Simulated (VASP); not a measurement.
# ZnBr2 (P1) in VASP: single point with r2SCAN

Aim: the single point of ZnBr2 with r2SCAN.

All numbers are computed with VASP 6.6.1; they aren't measurements. Logs are shortened: lines on timing, memory, paths and dates and some standing lists are left out, and cuts for length are marked.

## Step 1: The cell of the first run

The typed cell holds 6 atoms: a = 6.697 Å, b = 3.956 Å, c = 6.357 Å, α = 106.06°, β = 100.97°, γ = 89.16°.

## Step 2: Single point, r2SCAN

File POSCAR:

```
ZnBr2
1.0
    5.7740396800      3.3916649500     -0.0359639600
   -1.9522544600      3.4394258700      0.0758195600
   -0.0752304600     -2.1969440000      5.9648783000
Zn Br
2 4
Direct
    0.9933450000      0.0189520000      0.0233150000
    0.4729750000      0.5643970000      0.0038830000
    0.1331020000      0.3907390000      0.7670990000
    0.6113340000      0.8545920000      0.7745710000
    0.4036470000      0.1450110000      0.2693740000
    0.8680980000      0.6620440000      0.2405000000
```

File INCAR.step1:

```
SYSTEM = ZnBr2
ALGO = Normal
EDIFF = 1E-5
ENCUT = 550
GGA = PE
GGA_COMPAT = .FALSE.
ISMEAR = -1
LASPH = .TRUE.
LCHARG = .FALSE.
LREAL = .FALSE.
LWAVE = .TRUE.
NBANDS = 35
NELM = 120
PREC = Accurate
SIGMA = 0.0353
```

File INCAR.step2:

```
SYSTEM = ZnBr2
ALGO = Normal
EDIFF = 1E-6
ENCUT = 550
GGA_COMPAT = .FALSE.
ISIF = 2
ISMEAR = -1
ISTART = 1
LASPH = .TRUE.
LCHARG = .FALSE.
LMIXTAU = .TRUE.
LREAL = .FALSE.
LWAVE = .FALSE.
METAGGA = R2SCAN
NBANDS = 35
NELM = 120
PREC = Accurate
SIGMA = 0.0353
```

File KPOINTS:

```
Automatic mesh
0
Gamma
  3 5 3
  0.5 0 0
```

Potentials or basis: VASP PAW PBE potentials, release 64 (Zn, Br).

Command:

```
$ cat potpaw_PBE.64/Zn/POTCAR potpaw_PBE.64/Br/POTCAR > POTCAR
$ cp INCAR.step1 INCAR
$ mpirun -np 1 vasp_std > vasp.out
$ cp INCAR.step2 INCAR
$ mpirun -np 1 vasp_std > vasp.out
```

OUTCAR:

```text
SYSTEM = ZnBr2
   EDIFF = 1E-6
   ENCUT = 550
   ISIF = 2
   ISMEAR = -1
   ISTART = 1
   LASPH = .TRUE.
   LREAL = .FALSE.
   METAGGA = R2SCAN
   NELM = 120
   PREC = Accurate

 ion  position               nearest neighbor table
   1  0.993  0.019  0.023-   6 2.48   4 2.72   6 2.74   3 2.76   3 2.82   5 2.87
   2  0.473  0.564  0.004-   4 2.40   3 2.47   5 2.54   6 2.76   5 2.77
   3  0.133  0.391  0.767-   2 2.47   1 2.76   1 2.82
   4  0.611  0.855  0.775-   2 2.40   1 2.72
   5  0.404  0.145  0.269-   2 2.54   2 2.77   1 2.87
   6  0.868  0.662  0.240-   1 2.48   1 2.74   2 2.76

  LATTYP: Found a triclinic cell.
 ALAT       =     6.3570429993
 B/A-ratio  =     0.6222374970
 C/A-ratio  =     1.0534115656
 COS(alpha) =     0.0147328923
 COS(beta)  =     0.1902775204
 COS(gamma) =     0.2766699107

  Lattice vectors:

 A1 = (   0.0752304600,   2.1969440000,  -5.9648783000)
 A2 = (  -1.9522544600,   3.4394258700,   0.0758195600)
 A3 = (   5.7740396800,   3.3916649500,  -0.0359639600)

Analysis of symmetry for initial positions (statically):
=====================================================================
 Subroutine PRICEL returns:
 Original cell was already a primitive cell.

 Routine SETGRP: Setting up the symmetry group for a
 triclinic supercell.

 Subroutine GETGRP returns: Found  1 space group operations
 (whereof  1 operations were pure point group operations)
 out of a pool of  2 trial point group operations.

The static configuration has the point symmetry C_1 .

Analysis of symmetry for dynamics (positions and initial velocities):
=====================================================================
 Subroutine PRICEL returns:
 Original cell was already a primitive cell.

 Routine SETGRP: Setting up the symmetry group for a
 triclinic supercell.

 Subroutine GETGRP returns: Found  1 space group operations
 (whereof  1 operations were pure point group operations)
 out of a pool of  2 trial point group operations.

The dynamic configuration has the point symmetry C_1 .

 Subroutine INISYM returns: Found  1 space group operations
 (whereof  1 operations are pure point group operations),
 and found     1 'primitive' translations

[... 99 lines left out ...]
   NELM   =    120;   NELMIN=  2; NELMDL=  0     # of ELM steps
   EDIFF  = 0.1E-05   stopping-criterion for ELM
   LREAL  =      F    real-space projection
   EDIFFG = 0.1E-04   stopping-criterion for IOM
   NSW    =      0    number of steps for IOM
   IBRION =     -1    ionic relax: 0-MD 1-quasi-New 2-CG
   NFREE  =      0    steps in history (QN), initial steepest desc. (CG)
   ISIF   =      2    stress and relaxation
   ISYM   =      2    0-nonsym 1-usesym 2-fastsym
   POTIM  = 0.5000    time-step for ionic-motion
   TEBEG  =    0.0;   TEEND  =   0.0 temperature during run
   PSTRESS=    0.0 pullay stress
   NELECT =      52.0000    total number of electrons
   NUPDOWN=      -1.0000    fix difference up-down
   EMIN   =  10.00;   EMAX   =-10.00  energy-range for DOS
   EFERMI =   0.00;   METHOD = LEGACY
   ISMEAR =    -1;   SIGMA  =   0.04  broadening in eV -4-tet -1-fermi 0-gaus
   EFERMI_NEDOS =   21; number of points for ismear=-14 and -15
   IALGO  =     38    algorithm
   IMIX   =      4    mixing-type and parameters
     AMIX     =   0.40;   BMIX     =  1.00
     AMIX_MAG =   1.60;   BMIX_MAG =  1.00
  volume/ion in A,a.u.               =      26.46       178.53
  Fermi-wavevector in a.u.,A,eV,Ry     =   1.128547  2.132645 17.328638  1.273619
  Thomas-Fermi vector in A             =   2.265238
   LORBIT       =      0    0 simple, 1 ext, 2 COOP (PROOUT), +10 PAW based schemes
   METAGGA = R2SCAN    functional components
   LHFCALC =     F    Hartree Fock is set to
   AEXX    =    0.0000 exact exchange contribution
   IVDW    =     0    specifies the selected vdW correction
   LEPSILON=     F    determine dielectric tensor
   LRPA    =     F    only Hartree local field effects (RPA)
 non-spin polarized calculation
  energy-cutoff  :      550.00
  volume of cell :      158.73
 maximum number of plane-waves:      4694
 NGX is ok and might be reduce to    54
   NGX = 25   NGY = 15   NGZ = 25

 number of electron      52.0000010 magnetization

 Free energy of the ion-electron system (eV)
  ---------------------------------------------------
  ext. energy  EPLUGINS =         0.00000000
  ---------------------------------------------------
  free energy    TOTEN  =       -76.20425430 eV

  energy without entropy =      -76.20425430  energy(sigma->0) =      -76.20425430

 E-fermi :   0.5755     XC(G=0):  -9.2599

 val. band max:       -0.2022088393   @ k =   0.1667   0.2000   0.0000
 cond. band min:       3.0742233524   @ k =   0.1667  -0.0000  -0.0000
 fundamental gap:      3.2764321917
 Fermi energy:         0.5755322572

 k-point     1 :       0.1667   -0.0000   -0.0000
  band No.  band energies     occupation
      1     -14.9660      2.00000
      2     -14.3884      2.00000
      3     -14.1329      2.00000
      4     -13.9607      2.00000
      5      -6.2685      2.00000
      6      -6.1770      2.00000
[... 863 lines left out ...]
     34       8.5943      0.00000
     35       9.3238      0.00000

------------------------ aborting loop because EDIFF is reached ----------------------------------------

  FORCE on cell =-STRESS in cart. coord.  units (eV):
  Direction    XX          YY          ZZ          XY          YZ          ZX
  --------------------------------------------------------------------------------------
  -------------------------------------------------------------------------------------
  Total       -1.1385876     -3.2748819      1.1459807      0.0844340     -1.1965823      0.3400120
  in kB      -11.4923399    -33.0550385     11.5669624      0.8522346    -12.0777101      3.4319127
  external PRESSURE =     -10.9934720 kB  Pullay stress =       0.0000000 kB

 VOLUME and BASIS-vectors are now :
 -----------------------------------------------------------------------------
  energy-cutoff  :      550.00
  volume of cell :      158.73
      direct lattice vectors                 reciprocal lattice vectors
     5.774039680  3.391664950 -0.035963960     0.130295936  0.073325778  0.028650182
    -1.952254460  3.439425870  0.075819560    -0.126954043  0.216959504  0.078307896
    -0.075230460 -2.196944000  5.964878300     0.002399304 -0.002315670  0.166825382

 POSITION                                       TOTAL-FORCE (eV/Angst)
 -----------------------------------------------------------------------------------
      5.69686      3.38306      0.10478        -0.070800      0.213671     -0.170100
      1.62884      3.53684      0.04894         0.239717     -0.289354      0.450298
     -0.05199      0.11008      4.60049        -0.391160     -0.377388      0.348417
      1.80321      3.31106      4.66303         0.193910      0.841397     -0.402284
      2.02731      1.27599      1.60326        -0.618743     -0.152613     -0.442803
      3.70186      4.69298      1.45353         0.647076     -0.235712      0.216472
 -----------------------------------------------------------------------------------
    total drift:                               -0.014290     -0.002093     -0.026871

  FREE ENERGIE OF THE ION-ELECTRON SYSTEM (eV)
  ---------------------------------------------------
  free  energy   TOTEN  =       -76.2042542973 eV

  energy  without entropy=      -76.2042542972  energy(sigma->0) =      -76.20425430
```

OUTCAR.step1:

```text
SYSTEM = ZnBr2
   EDIFF = 1E-5
   ENCUT = 550
   GGA = PE
   ISMEAR = -1
   LASPH = .TRUE.
[... 1111 lines left out ...]
      1.80321      3.31106      4.66303         0.176306      0.856486     -0.510636
      2.02731      1.27599      1.60326        -0.595634     -0.115969     -0.307360
      3.70186      4.69298      1.45353         0.596762     -0.265850      0.308339
 -----------------------------------------------------------------------------------
    total drift:                                0.000696      0.001092      0.001202

  FREE ENERGIE OF THE ION-ELECTRON SYSTEM (eV)
  ---------------------------------------------------
  free  energy   TOTEN  =       -13.2287049357 eV

  energy  without entropy=      -13.2287049357  energy(sigma->0) =      -13.22870494
```

OSZICAR.step1:

```text
N       E                     dE             d eps       ncg     rms          rms(c)
DAV:   1     0.439589913264E+03    0.43959E+03   -0.23658E+04  1610   0.160E+03
DAV:   2     0.441470299987E+02   -0.39544E+03   -0.37713E+03  1778   0.358E+02
DAV:   3    -0.123549626964E+02   -0.56502E+02   -0.55661E+02  1798   0.134E+02
DAV:   4    -0.141374087099E+02   -0.17824E+01   -0.17755E+01  2001   0.256E+01
DAV:   5    -0.141546581280E+02   -0.17249E-01   -0.17235E-01  1988   0.249E+00    0.843E+00
DAV:   6    -0.132919566090E+02    0.86270E+00   -0.13003E+00  2563   0.335E+01    0.639E+00
DAV:   7    -0.132302981563E+02    0.61658E-01   -0.89386E-01  1908   0.564E+00    0.224E+00
DAV:   8    -0.132297587692E+02    0.53939E-03   -0.11561E-01  2012   0.409E+00    0.560E-01
DAV:   9    -0.132284113617E+02    0.13474E-02   -0.18542E-02  2132   0.329E+00    0.148E-01
DAV:  10    -0.132286576235E+02   -0.24626E-03   -0.43864E-03  1892   0.820E-01    0.690E-02
DAV:  11    -0.132286597009E+02   -0.20774E-05   -0.58208E-04  2132   0.366E-01    0.493E-02
DAV:  12    -0.132287048013E+02   -0.45100E-04   -0.19121E-04  1748   0.108E-01    0.160E-02
DAV:  13    -0.132287049357E+02   -0.13445E-06   -0.11222E-05  1239   0.453E-02
   1 F= -.13228705E+02 E0= -.13228705E+02  d E =-.302510E-10
```

Run time: 8.8 min. Hardware: 1 thread of Intel Xeon (Emerald Rapids), shared host; peak memory 0.36 GiB.

Results:

| Quantity | Value |
| --- | --- |
| Free energy | -76.2043 eV |
| Pressure | -1.1 GPa |
| Largest force | 0.953 eV/Å |
| Band gap on the k mesh | 3.28 eV (least direct gap 3.28 eV) |

Forces on the atoms (eV/Å):
```
Zn  -0.071  0.214 -0.170
Zn   0.240 -0.289  0.450
Br  -0.391 -0.377  0.348
Br   0.194  0.841 -0.402
Br  -0.619 -0.153 -0.443
Br   0.647 -0.236  0.216
```

Levels at points of the mesh, in eV from the valence-band top:
```csv
k point,band 23,band 24,band 25,band 26,band 27,band 28,band 29,band 30
"(0.50, 0.00, 0.00)",-0.71,-0.58,-0.41,-0.15,3.94,4.48,6.46,6.78
```

Caveat: the PAW data sets were made with another functional, which shifts forces and pressure a little; a shifted mesh leaves out Γ, where band edges can lie.
